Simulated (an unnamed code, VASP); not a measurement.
# TiTe2 in two plane-wave programs, part 2 of 2

One calculation is typed for both programs; each brings its own data sets. How far apart do they land? Of the first pair: The structure shown is the start of the unnamed-code relaxation below; VASP solves that cell, so the two are compared at the walk's first step.

VASP 6.6.1 and the unnamed code.

So far. Step 6 (VASP: single point, PBE, relaxed atoms in a fixed cell …): The run ends at a pressure of 0.04 GPa, with forces up to 0.012 eV/Å.

**7. Differences**

What differs besides the data sets and the points named for the pairs above, as far as they apply: the data sets hold 44 valence electrons in the unnamed code (on its PAW soft_1 files) and 24 in VASP. Total energies have different zeros and are not compared.

The largest component of a force difference here is 12 meV/Å. Where the cell holds vacuum, a pressure given here is an average over it and none of the material.

**8. The unnamed code: relaxation, PBE**

The two programs are compared at the cell with which this relaxation starts, whose forces are those of its first step.

The structure compared here is the start of the unnamed-code relaxation; VASP solves that cell, so the two are compared at the walk's first step.

input.yaml reads:

```yaml
crystal:
  lattice:
    - [3.7539879042, 0.0, 0.0]
    - [-1.8769939521, 3.2185384017, 0.0]
    - [0.0, 0.0, 30.424]
  atoms:
    - { symbol: Ti, position: [0.0, 0.0, 0.328687878] }
    - { symbol: Te, position: [0.3333333333, 0.6666666667, 0.3859427272] }
    - { symbol: Te, position: [0.6666666667, 0.3333333333, 0.2714330288] }
  periodic: [true, true, false]
kpoints:
  mp_grid: { grid: [12, 12, 1] }
hamiltonian:
  xc: pbe
  pseudopotentials: { kind: paw, paw: { folder: soft_1 } }
scf:
  occupations: { method: methfessel_paxton, width: 0.2 }
output:
  forces: true
  stress: true
  eigenvalues: true
relax:
  adjacent_minimum: "off"
  f_tol: 0.001
  max_steps: 60
```

On the command line:

```sh
dft run input.yaml --threads 8 --pin off --max-ram 16384MiB --backend cpu --events-out ev --progress --plain --runs-dir out
```

Numbers of over 12 decimals in the logs are rounded to 6 here.

The log of the run:

```text
[...]
Crystal: 3 atoms, lattice volume = 367.594 Å³
Basis set: ecut = 420 eV, 7225 PW (Γ), exchange–correlation on 54×50×432 points (8 copies of the dense FFT grid, shifted against one another)
Bands: 27, of which v1, the nominal top of the filled ones, is band 22 counted from 1 (21 counted from 0)
Symmetry: 4 space group operations
[...]
--- Relaxed structure (5 steps of the walk, 4 accepted, 0 SCFs on fresh bases) ---
  F+E_penalty+E_count = -16461.84909512 eV   max|allowed force component| = 3.670e-5 eV/Å
  cell:  # Å, volume = 367.5935 Å³
    - [3.7539879042, 0.0, 0.0]
    - [-1.8769939521, 3.2185384017, 0.0]
    - [0.0, 0.0, 30.424]
  atoms:
    - { symbol: Ti, position: [0, 0, 0.328687878] }
    - { symbol: Te, position: [0.334177, 0.668355, 0.386219] }
    - { symbol: Te, position: [0.665823, 0.331645, 0.271156] }
[key lines of the parts left out:]
SCF converged after 5 iterations
Free energy (F): -16461.849095 eV
Fermi energy:    -4.816735 eV
P = ½ c Tr σ = 0.2861 N/m
```

Elapsed: 6.4 s, on 8 threads of AMD EPYC 9B45 (Zen 5), shared host; peak memory 1.1 GiB.

**9. VASP: single point, PBE, start cell, pair 3**

The same cell, functional, mesh and smearing now go to VASP, with its own data sets.

INCAR reads:

```
SYSTEM = TiTe2
PREC = Accurate
ENCUT = 400
EDIFF = 1E-06
NELM = 120
ISMEAR = 1
SIGMA = 0.2
LREAL = .FALSE.
ALGO = Normal
GGA = PE
NBANDS = 18
LASPH = .TRUE.
LORBIT = 11
LWAVE = .FALSE.
LCHARG = .FALSE.
ISIF = 2
LDIPOL = .TRUE.
IDIPOL = 3
DIPOL = 0.5 0.5 0.329
LVHAR = .TRUE.
GGA_COMPAT = .FALSE.
NELMDL = -8
KPAR = 2
```

POSCAR reads:

```
TiTe2
1.0
    3.7539879042      0.0000000000      0.0000000000
   -1.8769939521      3.2185384017      0.0000000000
    0.0000000000      0.0000000000     30.4240000000
Ti Te
1 2
Direct
    0.0000000000      0.0000000000      0.3286878780
    0.3333333230      0.6666666459      0.3859427426
    0.6666666770      0.3333333541      0.2714330134
```

KPOINTS reads:

```
Automatic mesh
0
Gamma
12 12 1
0 0 0
```

Potentials, in the order of the species: Ti_sv and Te (PBE family, release 64).

On the command line:

```sh
mpirun -np 2 vasp_std
```

The log of the run:

```text
[... set-up lines as in an earlier step ...]
 entering main loop
       N       E                     dE             d eps       ncg     rms          rms(c)
DAV:   1     0.138182053951E+03    0.13818E+03   -0.92492E+03  1908   0.801E+02
DAV:   2    -0.316732393244E+00   -0.13850E+03   -0.13617E+03  2070   0.211E+02
DAV:   3    -0.174463448086E+02   -0.17130E+02   -0.17065E+02  2906   0.665E+01
DAV:   4    -0.183935613373E+02   -0.94722E+00   -0.94328E+00  2140   0.154E+01
[...]
DAV:  26    -0.161815777002E+02   -0.36809E-05   -0.19893E-07  1258   0.230E-03    0.109E-03
DAV:  27    -0.161815795350E+02   -0.18347E-05   -0.41143E-08  1152   0.879E-04    0.103E-03
DAV:  28    -0.161815800503E+02   -0.51539E-06   -0.51722E-09   986   0.386E-04
   1 F= -.16181580E+02 E0= -.16182873E+02  d E =0.387984E-02
```

Hardware: 2 MPI ranks of Intel Xeon 6975P-C (Granite Rapids), shared host.

OUTCAR, selected parts (step 9):

```text
  Total        0.1186110      0.4281952      0.2173613      0.0000000      0.0806179      0.0000000
  in kB        0.5169729      1.8663132      0.9473816      0.0000000      0.3513777      0.0000000
  external PRESSURE =       1.1102226 kB  Pullay stress =       0.0000000 kB

 POSITION                                       TOTAL-FORCE (eV/Angst)
 -----------------------------------------------------------------------------------
      0.00000      0.00000     10.00000         0.000000     -0.000000      0.000000
      0.00000      2.14569     11.74192        -0.000000      0.022941      0.084390
      1.87699      1.07285      8.25808         0.000000     -0.022941     -0.084390
 -----------------------------------------------------------------------------------
    total drift:                               -0.000000     -0.000000      0.000033

  FREE ENERGIE OF THE ION-ELECTRON SYSTEM (eV)
  ---------------------------------------------------
  free  energy   TOTEN  =       -16.1815800503 eV

  energy  without entropy=      -16.1854598883  energy(sigma->0) =      -16.18287333

[... 1 part as in an earlier step ...]

[... 2 further parts left out ...]
[key lines of the parts left out:]
E-fermi :  -2.2964
```

The run ends at a pressure of 0.11 GPa, with forces up to 0.087 eV/Å.

**10. Comparison**

What differs besides the data sets and the points named for the pairs above, as far as they apply: the data sets hold 44 valence electrons in the unnamed code (on its PAW soft_1 files) and 24 in VASP. Total energies have different zeros and are not compared.

Forces (eV/Å; atoms numbered as in POSCAR):

| atom | unnamed code x, y, z | VASP x, y, z |
| --- | --- | --- |
| Ti1 | 0.000, 0.000, 0.000 | 0.000, 0.000, 0.000 |
| Te2 | 0.000, 0.023, 0.073 | 0.000, 0.023, 0.084 |
| Te3 | 0.000, -0.023, -0.073 | 0.000, -0.023, -0.084 |

The forces differ by 5.5 meV/Å r.m.s., which is 13.4 % of the r.m.s. force of 0.041 eV/Å (both taken over all components). Where the cell holds vacuum, a pressure given here is an average over it and none of the material.

**11. Summary of results**

| Quantity | Value |
| --- | --- |
| r.m.s. force difference (single point, PBE, start cell, pair 1) | 5.5 meV/Å |
| r.m.s. force difference (single point, PBE, relaxed atoms in a fixed cell, pair 2) | 5.6 meV/Å |
| r.m.s. force difference (single point, PBE, start cell, pair 3) | 5.5 meV/Å |

In words: The r.m.s. force difference is 5.6 meV/Å (single point, PBE, relaxed atoms in a fixed cell, pair 2), within the 12 meV/Å picked in this series as the mark of a large difference. The data sets hold unlike numbers of valence electrons (44 in the unnamed code and 24 in VASP), so part of the differences may come from the potentials. 1 further pair of this series is not shown here. Such differences can come from data sets, numerical settings and the points named under the comparisons, not from the functional's error against experiment.

[Lines on the potential files, build, host, timing and source positions are cut from VASP's logs without a mark.]

[Logs are printed without paths, hosts, clocks, repeated set-up lines and the standing remarks that a program may print on its own settings, such as how far it seeks lower states.]

[Hosts, paths, dates, database ids (printed as entryN), source tags and the programs' standing remarks are cut or masked in the printed files.]

[VASP runs that did not converge can be left out without a line of their own.]
